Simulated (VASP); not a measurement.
LaHg:

```
La Hg
1.0
     3.83700    0.00000    0.00000
     0.00000    3.83700    0.00000
     0.00000    0.00000    3.83700
La Hg
1 1
Direct
  0.00000 0.00000 0.00000
  0.50000 0.50000 0.50000
```

The cell comes from a database or a generator and needn't be the stable form of this composition.

* Program: VASP 6.6.1
* Task: relaxation of cell and atoms
* Functional: PBE
* Potentials or basis: VASP PAW PBE potentials, release 64 (La, Hg)
* Cutoff: 600 eV
* k mesh: 12 × 12 × 12
* Occupations: gaussian, width 0.1 eV
* Spin: no spin polarisation

At the start: pressure 3.4 GPa; volume 28.25 Å³/atom.

Question: How do energy, volume and symmetry change on relaxing?

Answer: Over 5 steps the energy falls by 17.8 meV/atom and the volume is 29.99 Å³/atom (+6.2 %); space group Pm-3m (No. 221, to 0.05 Å).

The path:
| step | energy change (eV) | largest force (eV/Å) | pressure (GPa) | volume (Å³) |
| --- | --- | --- | --- | --- |
| 1 | 0.0000 | 0.0000 | 3.44 | 56.49 |
| 2 | -0.0286 | 0.0000 | -1.22 | 61.59 |
| 3 | -0.0356 | 0.0000 | 0.03 | 59.96 |
| 4 | -0.0356 | 0.0000 | -0.03 | 60.03 |
| 5 | -0.0356 | 0.0000 | 0.02 | 59.98 |

Final structure:
```yaml
crystal:
  lattice:
    - [3.91441, 0.00000, 0.00000]
    - [0.00000, 3.91441, 0.00000]
    - [0.00000, 0.00000, 3.91441]
  atoms:
    - { symbol: La, position: [0.00000, 0.00000, 0.00000] }
    - { symbol: Hg, position: [0.50000, 0.50000, 0.50000] }
```

Time and hardware: the PBE cell relaxation behind this (2 atoms in its input) took 7.2 min (wall time) on one MPI rank of Intel Xeon Platinum 8488C (Sapphire Rapids). Launch command: `mpirun -np 1 vasp_std > vasp.out`. The host was shared, so the time is rough.
